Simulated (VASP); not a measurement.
```
Rb
1.0
    5.67239     0.00000     0.00000
    0.00000     5.67239     0.00000
    0.00000     0.00000    26.40421
Rb
4
Direct
  0.50000   0.00000   0.33888
  0.00000   0.50000   0.44629
  0.50000   0.00000   0.55371
  0.00000   0.50000   0.66112
```

Method: PBE GGA, VASP's PBE PAW potentials (set 64) (plane waves; VASP 6.6.1). Numerical set-up: PREC = Normal, EDIFF = 1E-5, 400 eV cut-off, 5×5×1 Γ-centred mesh, first-order Methfessel-Paxton smearing of 0.10 eV, potentials Rb_sv.

Q: Predict the energy per atom (σ→0), band gap (on the k-mesh) with the smallest direct gap where there is one.

A: 
```
Item                                                         Value
------------------------  ----------------------------------------
band gap (on the k-mesh)  none (metal, semimetal or under 0.01 eV)
energy per atom (σ→0)                               -0.840 eV/atom
```

Total energies compare only between runs with the same potentials, cut-off and functional.

The cell is a thin slab with vacuum, built from Rb (bcc): (100) face.
